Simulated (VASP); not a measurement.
Consider the following.

```xyz
3
Lattice="3.3199 0.0000 0.0000 -1.6600 2.8752 0.0000 0.0000 0.0000 19.6622" Properties=species:S:1:pos:R:3 pbc="T T T"
W      1.6600     0.9584     9.8311
Se     0.0000     1.9168     8.1509
Se     0.0000     1.9168    11.5113
```

Method: PBE GGA, VASP's PBE PAW potentials (set 64) (plane waves; VASP). Run with 400 eV cut-off, Gaussian smearing of 0.050 eV, potentials W_sv Se.

The cell holds a wide vacuum, so values per volume refer to the whole cell. Unless said otherwise, spin-orbit coupling is left out, though it shifts the bands of the heavy elements here.

### Question
Give the energies of bands 7 to 16 at the high-symmetry points, in eV from the valence-band maximum.

### Answer

| band | Γ | M | K |
|---|---|---|---|
| 7 | -6.12 | -6.26 | -5.29 |
| 8 | -2.33 | -5.03 | -5.20 |
| 9 | -2.33 | -4.14 | -4.30 |
| 10 | -2.15 | -2.96 | -3.72 |
| 11 | -1.23 | -2.12 | -3.26 |
| 12 | -1.23 | -0.98 | -2.33 |
| 13 | -0.33 | -0.94 | 0.00 |
| 14 | 2.90 | 2.35 | 1.55 |
| 15 | 2.90 | 2.71 | 2.82 |
| 16 | 3.06 | 3.67 | 3.44 |

The gap is direct, 1.55 eV, from the valence maximum at K to the conduction minimum at K.

The cell is a sheet with vacuum, built from a generated structure.
